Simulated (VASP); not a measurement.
**VASP 6.6.1, PBEsol single-point calculation, CdSiO3 (distorted cubic perovskite)**

INCAR

```
NSW = 0
NBANDS = 25
LASPH = .TRUE.
LCHARG = .TRUE.
ENCUT = 520
LREAL = .FALSE.
LELF = .TRUE.
GGA = PS
NELM = 120
IBRION = -1
SIGMA = 0.02
LWAVE = .FALSE.
ISMEAR = -1
ISIF = 2
PREC = Accurate
EDIFF = 1E-7
```

KPOINTS

```
KPOINTS created by Atomic Simulation Environment
0
Gamma
6 6 6
0 0 0
```

POSCAR

```
Cd Si O
 1.0000000000000000
     3.5163000000000002    0.0649000000000000   -0.0713000000000000
     0.0649000000000000    3.5482999999999998   -0.0437000000000000
    -0.0713000000000000   -0.0437000000000000    3.6311000000000000
 Cd  Si  O
   1   1   3
Cartesian
  0.0151186700000000  3.4853831699999995  3.4746944499999999
  1.8098930200000001  1.7966186199999998  1.7081756399999999
  1.8155919700000003  1.9313457700000001  0.0199865100000000
  1.7508304900000002  3.4072316099999997  1.7594318700000002
  0.0180713800000000  1.7477494599999999  1.8521199399999999
```

VASP ran with the recommended PBE PAW datasets (34 valence electrons in the cell).

Command

```
mpirun -np 1 vasp_std
```

OSZICAR

```
N       E                     dE             d eps       ncg     rms          rms(c)
DAV:   1     0.235264475570E+03    0.23526E+03   -0.19073E+04  5672   0.139E+03
DAV:   2    -0.240553453510E+02   -0.25932E+03   -0.24264E+03  6245   0.349E+02
DAV:   3    -0.361818400487E+02   -0.12126E+02   -0.12057E+02  6966   0.818E+01
DAV:   4    -0.362566366806E+02   -0.74797E-01   -0.74746E-01  6275   0.677E+00
DAV:   5    -0.362570331784E+02   -0.39650E-03   -0.39643E-03  6879   0.503E-01    0.162E+01
DAV:   6    -0.312083724415E+02    0.50487E+01   -0.11095E+01  6898   0.499E+01    0.101E+01
DAV:   7    -0.312687243441E+02   -0.60352E-01   -0.21943E+00  6135   0.116E+01    0.602E+00
DAV:   8    -0.312181310547E+02    0.50593E-01   -0.29772E-01  6236   0.466E+00    0.907E-01
DAV:   9    -0.311986583349E+02    0.19473E-01   -0.56896E-02  7325   0.320E+00    0.232E-01
DAV:  10    -0.311992482093E+02   -0.58987E-03   -0.71944E-03  5855   0.620E-01    0.122E-01
DAV:  11    -0.311992133443E+02    0.34865E-04   -0.37884E-04  6912   0.203E-01    0.524E-02
DAV:  12    -0.311992271995E+02   -0.13855E-04   -0.49000E-05  6579   0.684E-02    0.164E-02
DAV:  13    -0.311992262689E+02    0.93062E-06   -0.48341E-06  6585   0.297E-02    0.801E-03
DAV:  14    -0.311992260929E+02    0.17596E-06   -0.21101E-06  6288   0.118E-02    0.180E-03
DAV:  15    -0.311992260649E+02    0.27965E-07   -0.12730E-07  3173   0.285E-03
   1 F= -.31199226E+02 E0= -.31199226E+02  d E =-.414425E-10
```

From OUTCAR

```
k-points           NKPTS =    112   k-points in BZ     NKDIM =    112   number of bands    NBANDS=     25

   NELECT =      34.0000    total number of electrons

   dimension x,y,z NGX =    28 NGY =   28 NGZ =   28
   dimension x,y,z NGXF=    56 NGYF=   56 NGZF=   56

  energy-cutoff  :      520.00
  volume of cell :       45.27
      direct lattice vectors                 reciprocal lattice vectors
     3.516300000  0.064900000 -0.071300000     0.284596722 -0.005137339  0.005526492
     0.064900000  3.548300000 -0.043700000    -0.005137339  0.281959613  0.003292485
    -0.071300000 -0.043700000  3.631100000     0.005526492  0.003292485  0.275546782

 k-points in reciprocal lattice and weights: KPOINTS created by Atomic Simulation Env
   0.00000000  0.00000000  0.00000000       0.005
   0.16666667 -0.00000000 -0.00000000       0.009
   0.33333333 -0.00000000 -0.00000000       0.009
   0.50000000 -0.00000000  0.00000000       0.005
  -0.00000000  0.16666667 -0.00000000       0.009
   0.16666667  0.16666667 -0.00000000       0.009
   0.33333333  0.16666667 -0.00000000       0.009
   0.50000000  0.16666667 -0.00000000       0.009
   ...

 E-fermi :   6.5612

 k-point     1 :       0.0000    0.0000    0.0000
  band No.  band energies     occupation
      1     -15.1839      2.00000
      2     -11.2131      2.00000
      3     -11.1182      2.00000
      4      -2.0391      2.00000
      5      -1.9235      2.00000
      6      -1.7534      2.00000
      7      -1.1663      2.00000
      8      -1.0167      2.00000
      9      -0.9925      2.00000
     10      -0.9509      2.00000
     11      -0.7878      2.00000
     12       3.7545      2.00000
     13       4.0165      2.00000
     14       4.1455      2.00000
     15       4.5004      2.00000
     16       4.6009      2.00000
     17       4.7702      2.00000
     18       6.9302      0.00000
     19       9.8514      0.00000
     20      16.9006      0.00000
     21      17.3737      0.00000
     22      17.5614      0.00000
     23      18.5803      0.00000
     24      18.9564      0.00000
     25      20.0705      0.00000

 k-point     2 :       0.1667   -0.0000   -0.0000
  band No.  band energies     occupation
      1     -14.9947      2.00000
      2     -11.5029      2.00000
      3     -11.0863      2.00000
      4      -2.1747      2.00000
      5      -1.9035      2.00000
      6      -1.7340      2.00000
      7      -1.2308      2.00000
      8      -1.0718      2.00000
      9      -1.0188      2.00000
     10      -0.7158      2.00000
     11      -0.5242      2.00000
     12       3.2510      2.00000
     13       3.7875      2.00000
     14       4.0234      2.00000
     15       4.1779      2.00000
     16       4.5587      2.00000
     17       4.8124      2.00000
     18       7.7857      0.00000
     19      10.5879      0.00000
     20      16.3866      0.00000
     21      17.1155      0.00000
     22      17.4212      0.00000
     23      18.1406      0.00000
     24      19.2839      0.00000
     25      20.2680      0.00000

 k-point     3 :       0.3333   -0.0000   -0.0000
  band No.  band energies     occupation
      1     -14.4895      2.00000
      2     -12.2057      2.00000
      3     -11.0230      2.00000
      4      -2.3285      2.00000
      5      -2.1599      2.00000
      6      -1.5556      2.00000
      7      -1.2195      2.00000
      8      -1.0491      2.00000
      9      -0.8712      2.00000
     10      -0.2366      2.00000
     11      -0.0227      2.00000
     12       1.7993      2.00000
     13       3.0768      2.00000
     14       3.3541      2.00000
     15       4.4143      2.00000
     16       4.6365      2.00000
     17       5.0891      2.00000
     18       9.5747      0.00000
     19      12.1166      0.00000
     20      14.4111      0.00000
     21      16.8509      0.00000
     22      17.3464      0.00000
     23      17.7669      0.00000
     24      19.7890      0.00000
     25      20.3815      0.00000

 k-point     4 :       0.5000   -0.0000    0.0000
  band No.  band energies     occupation
      1     -14.0690      2.00000
      2     -12.7238      2.00000
      3     -10.9907      2.00000
      4      -2.3776      2.00000
      5      -2.2691      2.00000
      6      -1.7370      2.00000
      7      -1.0354      2.00000
      8      -0.8137      2.00000
      9      -0.6722      2.00000
     10       0.0589      2.00000
     11       0.3313      2.00000
     12       0.8957      2.00000
     13       2.5913      2.00000
     14       2.9098      2.00000
     15       4.6008      2.00000
     16       4.6847      2.00000
     17       5.2361      2.00000
     18      11.1746      0.00000
     19      12.5974      0.00000
     20      13.2375      0.00000
     21      16.6684      0.00000
     22      17.2680      0.00000
     23      17.5570      0.00000
     24      18.9098      0.00000
     25      20.5630      0.00000

 k-point     5 :      -0.0000    0.1667   -0.0000
  band No.  band energies     occupation
      1     -15.0113      2.00000
      2     -11.4351      2.00000
      3     -11.1333      2.00000
      4      -2.1464      2.00000
      5      -2.0718      2.00000
      6      -1.6293      2.00000
      7      -1.2134      2.00000
      8      -1.0680      2.00000
      9      -0.9779      2.00000
     10      -0.6840      2.00000
     11      -0.6139      2.00000
     12       3.2067      2.00000
     13       3.8157      2.00000
     14       4.1466      2.00000
     15       4.2143      2.00000
     16       4.5242      2.00000
     17       4.8165      2.00000
     18       7.6962      0.00000
     19      10.6064      0.00000
     20      16.4675      0.00000
     21      16.9925      0.00000
     22      17.5879      0.00000
     23      17.9909      0.00000
     24      19.4675      0.00000
     25      20.1389      0.00000

 k-point     6 :       0.1667    0.1667   -0.0000
  band No.  band energies     occupation
      1     -14.8411      2.00000
      2     -11.5446      2.00000
      3     -11.2309      2.00000
      4      -2.4851      2.00000
      5      -2.0838      2.00000
      6      -1.2878      2.00000
      7      -1.2094      2.00000
      8      -1.1216      2.00000
      9      -0.9126      2.00000
     10      -0.6426      2.00000
     11      -0.3931      2.00000
     12       2.4003      2.00000
     13       3.6968      2.00000
     14       3.9055      2.00000
     15       4.3055      2.00000
     16       4.5727      2.00000
     17       4.9341      2.00000
     18       8.3860      0.00000
     19      11.2143      0.00000
     20      16.2942      0.00000
     21      16.8472      0.00000
     22      17.1229      0.00000
     23      18.1303      0.00000
     24      19.3296      0.00000
     25      19.9399      0.00000

 k-point     7 :       0.3333    0.1667   -0.0000
  band No.  band energies     occupation
      1     -14.3585      2.00000
      2     -12.1464      2.00000
      3     -11.2070      2.00000
      4      -2.6218      2.00000
      5      -2.1155      2.00000
      6      -1.5579      2.00000
      7      -1.2136      2.00000
      8      -1.0017      2.00000
      9      -0.9581      2.00000
     10      -0.1436      2.00000
     11       0.2501      2.00000
     12       1.2654      2.00000
     13       3.1945      2.00000
     14       3.6449      2.00000
     15       4.1141      2.00000
     16       4.7614      2.00000
     17       5.0483      2.00000
     18       9.9181      0.00000
     19      12.5288      0.00000
     20      14.6384      0.00000
     21      16.6673      0.00000
     22      16.9597      0.00000
     23      17.7969      0.00000
     24      19.2633      0.00000
     25      20.5762      0.00000

 k-point     8 :       0.5000    0.1667   -0.0000
  band No.  band energies     occupation
      1     -13.9251      2.00000
      2     -12.6692      2.00000
      3     -11.1737      2.00000
      4      -2.6354      2.00000
      5      -2.1237      2.00000
      6      -1.7360      2.00000
      7      -1.2129      2.00000
      8      -0.9977      2.00000
      9      -0.8595      2.00000
     10       0.1303      2.00000
     11       0.5390      2.00000
     12       0.9955      2.00000
     13       2.7119      2.00000
     14       3.2444      2.00000
     15       4.2728      2.00000
     16       4.9093      2.00000
     17       4.9891      2.00000
     18      11.1639      0.00000
     19      13.1356      0.00000
     20      13.6477      0.00000
     21      16.4131      0.00000
     22      16.8383      0.00000
     23      17.6788      0.00000
     24      18.5541      0.00000
     25      20.3869      0.00000

 ...

  Total        2.7762510      5.5343155      3.9745024     -1.9766782      1.9069354      1.8950996
  in kB       98.2663965    195.8890804    140.6789364    -69.9652343     67.4966600     67.0777280
  external PRESSURE =     144.9448044 kB  Pullay stress =       0.0000000 kB

 POSITION                                       TOTAL-FORCE (eV/Angst)
 -----------------------------------------------------------------------------------
      0.01512      3.48538      3.47469         0.095537      0.251294      0.427592
      1.80989      1.79662      1.70818        -0.610042     -2.642637      0.886595
      1.81559      1.93135      0.01999         0.164332     -1.809887     -2.007889
      1.75083      3.40723      1.75943         0.031653      5.722094      0.591346
      0.01807      1.74775      1.85212         0.318520     -1.520864      0.102356
 -----------------------------------------------------------------------------------
    total drift:                                0.000106      0.000045      0.000016

  FREE ENERGIE OF THE ION-ELECTRON SYSTEM (eV)
  ---------------------------------------------------
  free  energy   TOTEN  =       -31.1992260649 eV

  energy  without entropy=      -31.1992260649  energy(sigma->0) =      -31.19922606
```

The gap between bands v and c on the k mesh is 0.78 eV and the least direct gap on the k mesh is 2.01 eV. The pressure is 14.5 GPa and the largest force is 5.75 eV/Å.

Band v is the last that the valence electrons fill when counted band by band, and c is the next.

The run took about 46 s on one core of a shared host (Intel Xeon 6975P-C) and held 0.24 GiB at most.
